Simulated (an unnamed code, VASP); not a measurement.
# Sr4Ca3Sc4Zn4Si22O61 (glassy 63SiO2-9CaO-11ZnO-11SrO-6Sc2O3 (mol %)) in two plane-wave programs, part 2 of 2

Wanted: the spread between two codes on one cell, functional and k mesh. Of the first pair: The structure shown is the start of the unnamed-code relaxation below; VASP solves that cell, so the two are compared at the walk's first step.

VASP 6.6.1 and the unnamed code.

So far. Step 3 (VASP: single point, PBEsol, start cell, pair 1): The run ends at a pressure of 1.06 GPa, with forces up to 2.9 eV/Å.

## 6. VASP: single point, PBEsol, relaxed cell, pair 2

Level of this step: PBEsol; plane waves and PAW (Si, Ca_sv, Zn, Sr_sv, Sc_sv, O) (VASP).

The same cell, functional, mesh and smearing now go to VASP, with its own data sets.

The input, INCAR:

```
SYSTEM = Sr4Ca3Sc4Zn4Si22O61
PREC = Accurate
ENCUT = 600
EDIFF = 1E-06
NELM = 120
ISMEAR = -1
SIGMA = 0.025
LREAL = Auto
ALGO = Normal
GGA = PS
NBANDS = 376
LASPH = .TRUE.
LORBIT = 11
LWAVE = .FALSE.
LCHARG = .FALSE.
ISIF = 2
GGA_COMPAT = .FALSE.
EFERMI = MIDGAP
NCORE = 2
```

The input, POSCAR:

```
Sr4Ca3Sc4Zn4Si22O61
1.0
   11.1663980000     -0.1090480000     -0.0328120000
   -0.1090480000     10.5797700000     -0.0773040000
   -0.0328120000     -0.0773040000     11.1664440000
Si Ca Zn Sr Sc O
22 3 4 4 4 61
Direct
    0.8488900000      0.4717000000      0.1012100000
    0.0618400000      0.5999600000      0.6950400000
    0.1232100000      0.1001700000      0.8391300000
    0.6525300000      0.7044600000      0.6011900000
    0.4706400000      0.0739200000      0.7657900000
    0.4015200000      0.7995600000      0.6686700000
    0.4946000000      0.4571500000      0.9277400000
    0.1569600000      0.5236700000      0.4534500000
    0.2881800000      0.6334700000      0.8411300000
    0.2149600000      0.6276500000      0.0975600000
    0.6329900000      0.8666500000      0.1425000000
    0.8194600000      0.9112800000      0.6508100000
    0.3422900000      0.2149000000      0.9343200000
    0.4784900000      0.6133600000      0.1675700000
    0.6750700000      0.0679300000      0.9440500000
    0.0990300000      0.0495700000      0.1260500000
    0.4551400000      0.9978500000      0.3234100000
    0.3922200000      0.2451800000      0.2118300000
    0.9857700000      0.9289700000      0.4325200000
    0.6642100000      0.2558900000      0.1590500000
    0.8602000000      0.1609600000      0.7825100000
    0.9720900000      0.8302100000      0.8446500000
    0.3826900000      0.3821400000      0.6648500000
    0.3266200000      0.0330600000      0.5355000000
    0.9102600000      0.2684500000      0.3389700000
    0.3903300000      0.4646400000      0.4010500000
    0.8387300000      0.0216100000      0.2310800000
    0.1407900000      0.8933900000      0.6465600000
    0.6318600000      0.4860900000      0.4163600000
    0.0586200000      0.3988000000      0.9206000000
[... 62 atom lines left out ...]
    0.1124700000      0.7025900000      0.1665800000
    0.6227400000      0.4901600000      0.8748300000
    0.1792400000      0.9473400000      0.1928400000
    0.4526500000      0.3125400000      0.8946000000
    0.0032300000      0.1958900000      0.8069400000
    0.5062200000      0.5627200000      0.2990200000
```

The input, KPOINTS:

```
Automatic mesh
0
Gamma
1 1 1
0 0 0
```

The projector-augmented-wave data sets are Si, Ca_sv, Zn, Sr_sv, Sc_sv and O (PBE family, release 64).

Launch:

```
$ mpirun -np 8 vasp_gam
```

The log of the run:

```text
[banner, memory and clock lines left out]
running    8 mpi-ranks, on    1 nodes
[...]
[... a notice as in an earlier step ...]

 LDA part: xc-table for (Slater+PW92), standard interpolation
 POSCAR, INCAR and KPOINTS ok, starting setup
[...]
entering main loop
       N       E                     dE             d eps       ncg     rms          rms(c)
DAV:   1     0.105608816577E+05    0.10561E+05   -0.34911E+05   752   0.199E+03
DAV:   2     0.106344153150E+04   -0.94974E+04   -0.90880E+04   808   0.565E+02
DAV:   3    -0.685677347448E+03   -0.17491E+04   -0.16602E+04   832   0.245E+02
DAV:   4    -0.862534112311E+03   -0.17686E+03   -0.17497E+03  1216   0.946E+01
[...]
DAV:  20    -0.763127729787E+03   -0.16664E-05   -0.12737E-05   952   0.139E-02    0.587E-03
DAV:  21    -0.763127731116E+03   -0.13289E-05   -0.62660E-06   744   0.131E-02    0.304E-03
DAV:  22    -0.763127731181E+03   -0.65527E-07   -0.25641E-06   680   0.541E-03
   1 F= -.76312773E+03 E0= -.76312773E+03  d E =0.000000E+00
```

Hardware: 8 MPI ranks of Intel Xeon Platinum 8259CL at 2.50GHz (Skylake/Cascade Lake), shared host.

OUTCAR, selected parts (step 6):

```text
  Total        4.0318038      3.9232143      3.6555238     -0.0170838     -0.0438770      0.0046321
  in kB        4.8975105      4.7656047      4.4404359     -0.0207521     -0.0532982      0.0056267
  external PRESSURE =       4.7011837 kB  Pullay stress =       0.0000000 kB

 POSITION                                       TOTAL-FORCE (eV/Angst)
 -----------------------------------------------------------------------------------
      9.42428      4.89008      1.06584        -0.050283      0.015413     -0.002910
      0.60230      6.28697      7.71272         0.031841      0.027223     -0.034255
      1.33736      0.98147      9.35831        -0.018812      0.045879      0.017893
      7.18986      7.33539      6.63729        -0.066615      0.019965      0.017750
      5.22217      0.67154      8.52999         0.024922     -0.056058     -0.010969
      4.37440      8.36369      7.39168         0.071829      0.008881      0.014670
      5.44261      4.71089     10.30799        -0.022279     -0.024348     -0.015006
      1.68069      5.48814      5.01779        -0.065410     -0.012829      0.022641
      3.12125      6.60552      9.33401         0.008021     -0.012698     -0.027685
      2.32868      6.60941      1.03383         0.026460      0.049466      0.000761
[...]
5.75045      0.52134      4.90844         0.058304      0.022085      0.070546
      0.47607      7.86485      8.21861        -0.002964      0.019297      0.008843
      9.41640      5.00596     10.59612         0.002404      0.008010     -0.021169
[...]
-----------------------------------------------------------------------------------
    total drift:                               -0.013417      0.029022      0.023631

  FREE ENERGIE OF THE ION-ELECTRON SYSTEM (eV)
  ---------------------------------------------------
  free  energy   TOTEN  =      -763.1277311813 eV

  energy  without entropy=     -763.1277311813  energy(sigma->0) =     -763.12773118

[... 1 part as in an earlier step ...]

[... 2 further parts left out ...]
[key lines of the parts left out:]
E-fermi :   3.8222
```

The run ends at a pressure of 0.47 GPa, with forces up to 0.12 eV/Å.

## 7. Side by side

What differs besides the data sets and the points named for the pairs above, as far as they apply: the cutoff is 420 eV in the unnamed code and 600 eV in VASP (PREC = Accurate, projectors in real space). Total energies have different zeros and are not compared.

The two programs side by side:

| quantity | unnamed code | VASP | difference |
| --- | --- | --- | --- |
| pressure (GPa) | -0.02 | 0.47 | -0.49 |
| gap on the k mesh (eV) | 3.545 | 3.535 | +0.010 |

Forces on 7 of the 98 atoms, those with the largest forces and the largest differences (eV/Å; atoms numbered as in POSCAR):

| atom | unnamed code x, y, z | VASP x, y, z |
| --- | --- | --- |
| O39 | 0.003, 0.005, 0.002 | 0.058, 0.022, 0.071 |
| O47 | 0.001, 0.005, 0.012 | 0.000, -0.054, 0.076 |
| O68 | 0.009, 0.001, 0.003 | 0.049, 0.086, 0.005 |
| O71 | -0.006, -0.007, -0.003 | -0.078, -0.043, -0.086 |
| O72 | 0.001, 0.004, -0.008 | -0.016, 0.072, -0.067 |
| O81 | 0.005, -0.009, 0.006 | 0.059, 0.046, -0.061 |
| O98 | 0.003, -0.008, 0.009 | 0.038, -0.023, 0.083 |

The forces differ by 32 meV/Å r.m.s., where the r.m.s. force is 0.006 eV/Å in the unnamed code and 0.033 eV/Å in VASP: the atoms lie near their places of rest in the unnamed code, so a percentage would say little (all taken over all components). A gap on the mesh is an upper bound, since the band edges may lie between its points.

## 8. Outcome

```json
{
 "r.m.s. force difference (single point, PBEsol, start cell, pair 1)": "4.3 % of the r.m.s. force",
 "r.m.s. force difference (single point, PBEsol, relaxed cell, pair 2)": "32 meV/Å"
}
```

What this shows: The r.m.s. force difference is 32 meV/Å (single point, PBEsol, relaxed cell, pair 2), beyond the 12 meV/Å picked in this series as the mark of a large difference. What causes the difference of the single point, PBEsol, start cell, pair 1 pair stays open here. What causes the difference of the single point, PBEsol, relaxed cell, pair 2 pair stays open here. How closely two codes agree says nothing of how well the functional describes the real material.

[Lines on the potential files, build, host, timing and source positions are cut from VASP's logs without a mark.]

[Logs are printed without paths, hosts, clocks, repeated set-up lines and the standing remarks that a program may print on its own settings, such as how far it seeks lower states.]

[Hosts, paths, dates, database ids (printed as entryN), source tags and the programs' standing remarks are cut or masked in the printed files.]

[VASP runs that did not converge can be left out without a line of their own.]
